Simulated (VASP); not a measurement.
Given:

```yaml
crystal:
  lattice:
    - [2.50096, -2.47625, 0.00313]
    - [2.50096, 2.47625, 0.00313]
    - [-1.86151, 0.00000, 5.20493]
  atoms:
    - { symbol: Na, position: [0.32459, 0.32459, 0.69035] }
    - { symbol: Na, position: [0.67541, 0.67541, 0.30965] }
    - { symbol: C, position: [0.00000, 0.00000, 0.00000] }
    - { symbol: N, position: [0.15682, 0.15682, 0.22824] }
    - { symbol: N, position: [0.84318, 0.84318, 0.77176] }
```

Computed with PBEsol GGA, VASP's PBE PAW potentials (set 64) (plane waves; VASP). Run with 520 eV cut-off, 7×7×4 Γ-centred mesh, Gaussian smearing of 0.010 eV, potentials Na_pv C N.

Tensors are in the Cartesian frame of the cell as typed.

Give the electronic dielectric tensor ε∞ (DFPT, local fields included).

```
2.48  0.00  0.27
0.00  2.36  0.00
0.27  0.00  3.44
```

Give the Born effective charges.

```
atom   Z*xx   Z*yy   Z*zz   mean
----  -----  -----  -----  -----
Na1    1.05   1.03   1.18   1.09
Na2    1.05   1.03   1.18   1.09
C3     0.11  -0.22   2.75   0.88
N4    -1.11  -0.92  -2.56  -1.53
N5    -1.11  -0.92  -2.56  -1.53
```

And the static tensor with the ions free?

```
5.98  0.00  0.41
0.00  5.53  0.00
0.41  0.00  8.08
```

Which frequencies do the optical Γ-point modes have (no LO-TO splitting)?

127, 132, 212, 214, 220, 221, 232, 234, 637, 647, 1266, 2049 cm⁻¹.

The structure comes from a computed database's Na2CN2 entry (C2/m); how it stands against other phases isn't given here. It was relaxed first.
